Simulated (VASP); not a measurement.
# SrMnO3 (Pm-3m) in VASP: notebook

The runs below take SrMnO3 through single point, with r2SCAN.

Everything below comes from runs of VASP 6.6.1. Logs are shortened: lines on timing, memory, paths and dates and some standing lists are left out, and cuts for length are marked.

### 1 The cell of the first run

It takes space group Pm-3m (No. 221, cubic). Conventional cell: a = 3.717 Å, b = 3.717 Å, c = 3.717 Å, α = 90.00°, β = 90.00°, γ = 90.00°. Mn (site symmetry m-3m) has 6 O at 1.86 Å within 2.5 Å. Within 2.5 Å of O (site symmetry 4/mmm) lie 2 Mn at 1.86 Å. Within 3.5 Å of Sr (site symmetry m-3m) lie 12 O at 2.63 Å and 8 Mn at 3.22 Å.

### 2 Single point, r2SCAN

Input file POSCAR:

```
SrMnO3
1.0
    3.7172052800      0.0000000000      0.0000000000
    0.0000000000      3.7172052800      0.0000000000
    0.0000000000      0.0000000000      3.7172052800
Mn O Sr
1 3 1
Direct
    0.0000000000      0.0000000000      0.0000000000
    0.5000000000      0.0000000000      0.0000000000
    0.0000000000      0.5000000000      0.0000000000
    0.0000000000      0.0000000000      0.5000000000
    0.5000000000      0.5000000000      0.5000000000
```

Input file INCAR.step1:

```
ALGO     = Normal         # electronic algorithm
EDIFF    = 1E-4           # SCF threshold, eV
ENCUT    = 520            # plane-wave cutoff, eV
GGA      = PE             # functional
ISMEAR   = -1             # smearing method
LASPH    = T              # aspherical terms in the spheres
LCHARG   = F              # write CHGCAR
LREAL    = F              # projectors in reciprocal space
LWAVE    = T              # write WAVECAR
NBANDS   = 28             # bands
NELM     = 100            # most SCF steps
PREC     = Accurate       # precision mode
SIGMA    = 0.1            # smearing width, eV
```

Input file INCAR.step2:

```
ALGO     = Normal         # electronic algorithm
EDIFF    = 1E-6           # SCF threshold, eV
ENCUT    = 520            # plane-wave cutoff, eV
ISIF     = 2              # what is computed and relaxed
ISMEAR   = -1             # smearing method
ISTART   = 1            
LASPH    = T              # aspherical terms in the spheres
LCHARG   = F              # write CHGCAR
LMIXTAU  = T            
LREAL    = F              # projectors in reciprocal space
LWAVE    = F              # write WAVECAR
METAGGA  = R2SCAN         # meta-GGA
NBANDS   = 28             # bands
NELM     = 100            # most SCF steps
PREC     = Accurate       # precision mode
SIGMA    = 0.1            # smearing width, eV
```

Input file KPOINTS:

```
k-points
0
Gamma
  6 6 6
```

Potentials or basis: VASP PAW PBE potentials, release 64 (Mn_pv, O, Sr_sv).

Started as:

```sh
$ cat potpaw_PBE.64/Mn_pv/POTCAR potpaw_PBE.64/O/POTCAR potpaw_PBE.64/Sr_sv/POTCAR > POTCAR
$ cp INCAR.step1 INCAR
$ mpirun -np 1 vasp_std > vasp.out
$ cp INCAR.step2 INCAR
$ mpirun -np 1 vasp_std > vasp.out
```

OUTCAR:

```text
EDIFF = 1E-6
   ENCUT = 520
   ISIF = 2
   ISMEAR = -1
   ISTART = 1
   LASPH = T
   LREAL = F
   METAGGA = R2SCAN
   NELM = 100
   PREC = Accurate

 ion  position               nearest neighbor table
   1  0.000  0.000  0.000-   2 1.86   3 1.86   4 1.86   4 1.86   3 1.86   2 1.86   5 3.22   5 3.22
                             5 3.22   5 3.22   5 3.22   5 3.22   5 3.22   5 3.22
   2  0.500  0.000  0.000-   1 1.86   1 1.86   5 2.63   5 2.63   5 2.63   5 2.63
   3  0.000  0.500  0.000-   1 1.86   1 1.86   5 2.63   5 2.63   5 2.63   5 2.63
   4  0.000  0.000  0.500-   1 1.86   1 1.86   5 2.63   5 2.63   5 2.63   5 2.63
   5  0.500  0.500  0.500-   2 2.63   3 2.63   4 2.63   2 2.63   3 2.63   2 2.63   4 2.63   2 2.63
                             3 2.63   4 2.63   3 2.63   4 2.63   1 3.22   1 3.22   1 3.22   1 3.22

  LATTYP: Found a simple cubic cell.
 ALAT       =     3.7172052800

  Lattice vectors:

 A1 = (   3.7172052800,   0.0000000000,   0.0000000000)
 A2 = (   0.0000000000,   3.7172052800,   0.0000000000)
 A3 = (   0.0000000000,   0.0000000000,   3.7172052800)

Analysis of symmetry for initial positions (statically):
=====================================================================
 Subroutine PRICEL returns:
 Original cell was already a primitive cell.

 Routine SETGRP: Setting up the symmetry group for a
 simple cubic supercell.

 Subroutine GETGRP returns: Found 48 space group operations
 (whereof 48 operations were pure point group operations)
 out of a pool of 48 trial point group operations.

The static configuration has the point symmetry O_h .

Analysis of symmetry for dynamics (positions and initial velocities):
=====================================================================
 Subroutine PRICEL returns:
 Original cell was already a primitive cell.

 Routine SETGRP: Setting up the symmetry group for a
 simple cubic supercell.

 Subroutine GETGRP returns: Found 48 space group operations
 (whereof 48 operations were pure point group operations)
 out of a pool of 48 trial point group operations.

The dynamic configuration has the point symmetry O_h .

 Subroutine INISYM returns: Found 48 space group operations
 (whereof 48 operations are pure point group operations),
[... 91 lines left out ...]
   ISPIN  =      1    spin polarized calculation?
   LNONCOLLINEAR =      F non collinear calculations
   LSORBIT =      F    spin-orbit coupling
   LASPH  =      T    aspherical Exc in radial PAW
   ENCUT  =  520.0 eV  38.22 Ry    6.18 a.u.   6.91  6.91  6.91*2*pi/ulx,y,z
   NELM   =    100;   NELMIN=  2; NELMDL=  0     # of ELM steps
   EDIFF  = 0.1E-05   stopping-criterion for ELM
   LREAL  =      F    real-space projection
   EDIFFG = 0.1E-04   stopping-criterion for IOM
   NSW    =      0    number of steps for IOM
   IBRION =     -1    ionic relax: 0-MD 1-quasi-New 2-CG
   NFREE  =      0    steps in history (QN), initial steepest desc. (CG)
   ISIF   =      2    stress and relaxation
   ISYM   =      2    0-nonsym 1-usesym 2-fastsym
   POTIM  = 0.5000    time-step for ionic-motion
   TEBEG  =    0.0;   TEEND  =   0.0 temperature during run
   PSTRESS=    0.0 pullay stress
   NELECT =      41.0000    total number of electrons
   NUPDOWN=      -1.0000    fix difference up-down
   EMIN   =  10.00;   EMAX   =-10.00  energy-range for DOS
   EFERMI =   0.00;   METHOD = LEGACY
   ISMEAR =    -1;   SIGMA  =   0.10  broadening in eV -4-tet -1-fermi 0-gaus
   EFERMI_NEDOS =   21; number of points for ismear=-14 and -15
   IALGO  =     38    algorithm
   IMIX   =      4    mixing-type and parameters
     AMIX     =   0.40;   BMIX     =  1.00
     AMIX_MAG =   1.60;   BMIX_MAG =  1.00
  volume/ion in A,a.u.               =      10.27        69.32
  Fermi-wavevector in a.u.,A,eV,Ry     =   1.518633  2.869801 31.378395  2.306247
  Thomas-Fermi vector in A             =   2.627728
   LORBIT       =      0    0 simple, 1 ext, 2 COOP (PROOUT), +10 PAW based schemes
   METAGGA = R2SCAN    functional components
   LHFCALC =     F    Hartree Fock is set to
   AEXX    =    0.0000 exact exchange contribution
   IVDW    =     0    specifies the selected vdW correction
   LEPSILON=     F    determine dielectric tensor
   LRPA    =     F    only Hartree local field effects (RPA)
 non-spin polarized calculation
  energy-cutoff  :      520.00
  volume of cell :       51.36
 maximum number of plane-waves:      1409
 NGX is ok and might be reduce to    28
   NGX = 13   NGY = 13   NGZ = 13

 number of electron      41.0000000 magnetization

 Free energy of the ion-electron system (eV)
  ---------------------------------------------------
  ext. energy  EPLUGINS =         0.00000000
  ---------------------------------------------------
  free energy    TOTEN  =       -58.97703828 eV

  energy without entropy =      -58.78914535  energy(sigma->0) =      -58.88309181

 E-fermi :   5.6843     XC(G=0): -12.8335

 val. band max:        5.6684859785   @ k =   0.5000   0.3333   0.1667
 cond. band min:       5.6890229816   @ k =   0.3333   0.3333   0.1667
 fundamental gap:      0.0205370031
 Fermi energy:         5.6842729598

 k-point     1 :       0.0000    0.0000    0.0000
  band No.  band energies     occupation
      1     -45.4282      2.00000
      2     -45.4282      2.00000
      3     -45.4281      2.00000
      4     -28.9504      2.00000
      5     -15.0659      2.00000
      6     -13.5101      2.00000
[... 609 lines left out ...]
     27      12.7908      0.00000
     28      15.7005      0.00000

------------------------ aborting loop because EDIFF is reached ----------------------------------------

  FORCE on cell =-STRESS in cart. coord.  units (eV):
  Direction    XX          YY          ZZ          XY          YZ          ZX
  --------------------------------------------------------------------------------------
  -------------------------------------------------------------------------------------
  Total        3.1218738      3.1218738      3.1218738     -0.0000000     -0.0000000      0.0000000
  in kB       97.3814603     97.3814603     97.3814603     -0.0000000     -0.0000000      0.0000000
  external PRESSURE =      97.3814603 kB  Pullay stress =       0.0000000 kB

 VOLUME and BASIS-vectors are now :
 -----------------------------------------------------------------------------
  energy-cutoff  :      520.00
  volume of cell :       51.36
      direct lattice vectors                 reciprocal lattice vectors
     3.717205280  0.000000000  0.000000000     0.269019310  0.000000000  0.000000000
     0.000000000  3.717205280  0.000000000     0.000000000  0.269019310  0.000000000
     0.000000000  0.000000000  3.717205280     0.000000000  0.000000000  0.269019310

 POSITION                                       TOTAL-FORCE (eV/Angst)
 -----------------------------------------------------------------------------------
      0.00000      0.00000      0.00000         0.000000      0.000000      0.000000
      1.85860      0.00000      0.00000         0.000000      0.000000      0.000000
      0.00000      1.85860      0.00000         0.000000      0.000000      0.000000
      0.00000      0.00000      1.85860         0.000000      0.000000      0.000000
      1.85860      1.85860      1.85860         0.000000      0.000000      0.000000
 -----------------------------------------------------------------------------------
    total drift:                                0.000000      0.000000     -0.000000

  FREE ENERGIE OF THE ION-ELECTRON SYSTEM (eV)
  ---------------------------------------------------
  free  energy   TOTEN  =       -58.9770382763 eV

  energy  without entropy=      -58.7891453469  energy(sigma->0) =      -58.88309181
```

OUTCAR.step1:

```text
EDIFF = 1E-4
   ENCUT = 520
   GGA = PE
   ISMEAR = -1
   LASPH = T
[... 846 lines left out ...]
      1.85860      0.00000      0.00000         0.000000      0.000000      0.000000
      0.00000      1.85860      0.00000         0.000000      0.000000      0.000000
      0.00000      0.00000      1.85860         0.000000      0.000000      0.000000
      1.85860      1.85860      1.85860         0.000000      0.000000      0.000000
 -----------------------------------------------------------------------------------
    total drift:                                0.000000      0.000000     -0.000000

  FREE ENERGIE OF THE ION-ELECTRON SYSTEM (eV)
  ---------------------------------------------------
  free  energy   TOTEN  =       -35.7257692660 eV

  energy  without entropy=      -35.5298696672  energy(sigma->0) =      -35.62781947
```

OSZICAR.step1:

```text
N       E                     dE             d eps       ncg     rms          rms(c)
DAV:   1     0.420591390313E+03    0.42059E+03   -0.22446E+04  1128   0.161E+03
DAV:   2    -0.128451643550E+02   -0.43344E+03   -0.41405E+03  1232   0.448E+02
DAV:   3    -0.456240907301E+02   -0.32779E+02   -0.32316E+02  1320   0.130E+02
DAV:   4    -0.468648130293E+02   -0.12407E+01   -0.12371E+01  1804   0.187E+01
DAV:   5    -0.468771423639E+02   -0.12329E-01   -0.12324E-01  1352   0.167E+00    0.387E+01
DAV:   6    -0.460900933917E+02    0.78705E+00   -0.17261E+02  1248   0.866E+01    0.512E+01
DAV:   7    -0.375100668953E+02    0.85800E+01   -0.11152E+02  1204   0.103E+02    0.179E+01
DAV:   8    -0.358471854861E+02    0.16629E+01   -0.48152E+00  1360   0.206E+01    0.627E+00
DAV:   9    -0.357231386701E+02    0.12405E+00   -0.66615E-01  1528   0.665E+00    0.365E+00
DAV:  10    -0.357271291824E+02   -0.39905E-02   -0.72427E-02  1240   0.193E+00    0.141E+00
DAV:  11    -0.357258041955E+02    0.13250E-02   -0.75335E-03  1484   0.679E-01    0.244E-01
DAV:  12    -0.357257692660E+02    0.34929E-04   -0.80447E-04  1196   0.311E-01
   1 F= -.35725769E+02 E0= -.35627819E+02  d E =-.195900E+00
```

Run time: 2.6 min. Hardware: 1 thread of AMD EPYC 7R13, shared host; peak memory 0.16 GiB.

What came out:

| Quantity | Value |
| --- | --- |
| Free energy | -58.9770 eV |
| Pressure | 9.7 GPa |
| Band gap on the k mesh | zero (an odd number of electrons rules out a gap without spin polarisation) |

Caveat: the cell stands under pressure; the PAW data sets were made with another functional, which shifts forces and pressure a little; an odd number of electrons without spin polarisation forces a metal; a magnetic or distorted state may lie lower; the run has no spin polarisation; semilocal functionals often make such compounds metallic where correlation or magnetic order opens a gap, which also shifts bond lengths. With open d or f shells a metallic result of r2SCAN can be an artefact of self-interaction; +U or a hybrid may open a gap.

### 3 Single point, r2SCAN, collinear spin, ferromagnetic start

POSCAR is that of step 2.

Input file INCAR.step1:

```
SYSTEM = SrMnO3
PREC     = Accurate       ! precision mode
ENCUT    = 520            ! plane-wave cutoff, eV
ISMEAR   = -1             ! smearing method
SIGMA    = 0.1            ! smearing width, eV
LREAL    = .False.        ! projectors in reciprocal space
LASPH    = .True.         ! aspherical terms in the spheres
NELM     = 150            ! most SCF steps
ISPIN    = 2              ! spin polarisation
MAGMOM   = 4.5 0 0 0 0    ! initial moments
LMAXMIX  = 4              ! l up to which the mixer works
NBANDS   = 32             ! bands
GGA      = PE             ! functional
ALGO     = Normal         ! electronic algorithm
EDIFF    = 1E-4           ! SCF threshold, eV
LWAVE    = .True.         ! write WAVECAR
LCHARG   = .False.        ! write CHGCAR
```

Input file INCAR.step2:

```
SYSTEM = SrMnO3
PREC     = Accurate       ! precision mode
ENCUT    = 520            ! plane-wave cutoff, eV
EDIFF    = 1E-6           ! SCF threshold, eV
ISMEAR   = -1             ! smearing method
SIGMA    = 0.1            ! smearing width, eV
LREAL    = .False.        ! projectors in reciprocal space
LASPH    = .True.         ! aspherical terms in the spheres
NELM     = 150            ! most SCF steps
ALGO     = Normal         ! electronic algorithm
ISIF     = 2              ! what is computed and relaxed
LWAVE    = .False.        ! write WAVECAR
LCHARG   = .False.        ! write CHGCAR
ISPIN    = 2              ! spin polarisation
MAGMOM   = 4.5 0 0 0 0    ! initial moments
LORBIT   = 11             ! projections on sites
LMAXMIX  = 4              ! l up to which the mixer works
METAGGA  = R2SCAN         ! meta-GGA
LMIXTAU  = .True.       
NBANDS   = 32             ! bands
ISTART   = 1
```

Input file KPOINTS:

```
Automatic mesh
0
Gamma
  6 6 6
  0 0 0
```

Potentials or basis: VASP PAW PBE potentials, release 64 (Mn_pv, O, Sr_sv).

Started as:

```sh
$ cat potpaw_PBE.64/Mn_pv/POTCAR potpaw_PBE.64/O/POTCAR potpaw_PBE.64/Sr_sv/POTCAR > POTCAR
$ cp INCAR.step1 INCAR
$ mpirun -np 1 vasp_std > vasp.out
$ cp INCAR.step2 INCAR
$ mpirun -np 1 vasp_std > vasp.out
```

It took 6 min on 1 thread of AMD EPYC 7R13, shared host; peak memory 0.19 GiB.

Results (log left out):

- Free energy: -60.5061 eV
- Pressure: 16.3 GPa
- Band gap on the k mesh: 0.12 eV (least direct gap 0.34 eV)
- Net moment: 3.04 μB per cell
- Site moments: Mn +2.65; O +0.09; Sr +0.01 μB
- Valence electrons inside the program's atomic spheres: Mn 11.81; O 5.11; Sr 8.17

Levels at points of the mesh, in eV from the valence-band top:
Spin up:
| k point | band 19 | band 20 | band 21 | band 22 | band 23 | band 24 | band 25 | band 26 |
| --- | --- | --- | --- | --- | --- | --- | --- | --- |
| (0.00, 0.00, 0.00) | -1.84 | -0.79 | -0.79 | -0.79 | 0.12 | 0.12 | 6.15 | 6.15 |
| (0.50, 0.00, 0.00) | -1.39 | -1.39 | -0.21 | -0.21 | 0.14 | 3.05 | 8.39 | 8.84 |
| (0.50, 0.50, 0.00) | -0.70 | -0.54 | -0.51 | -0.51 | 1.44 | 5.35 | 9.36 | 9.46 |
| (0.50, 0.50, 0.50) | -0.44 | -0.20 | -0.20 | -0.20 | 5.36 | 5.36 | 8.18 | 8.18 |
Spin down:
| k point | band 17 | band 18 | band 19 | band 20 | band 21 | band 22 |
| --- | --- | --- | --- | --- | --- | --- |
| (0.00, 0.00, 0.00) | -0.60 | -0.60 | -0.60 | 1.13 | 1.13 | 1.13 |
| (0.50, 0.00, 0.00) | -2.45 | -1.23 | -1.23 | 1.25 | 2.02 | 3.07 |
| (0.50, 0.50, 0.00) | -1.76 | -1.76 | -0.12 | 3.03 | 3.03 | 3.13 |
| (0.50, 0.50, 0.50) | 0.00 | 0.00 | 0.00 | 3.60 | 3.60 | 3.60 |

Caveat: the cell stands under pressure; semilocal functionals underestimate gaps, and a narrow one can read as zero; the PAW data sets were made with another functional, which shifts forces and pressure a little; a cell with one magnetic atom can't hold antiferromagnetic order, which such compounds often take. A k mesh can miss the band edges.

The gap in the log of VASP goes by the Fermi energy; the results here count the filled bands.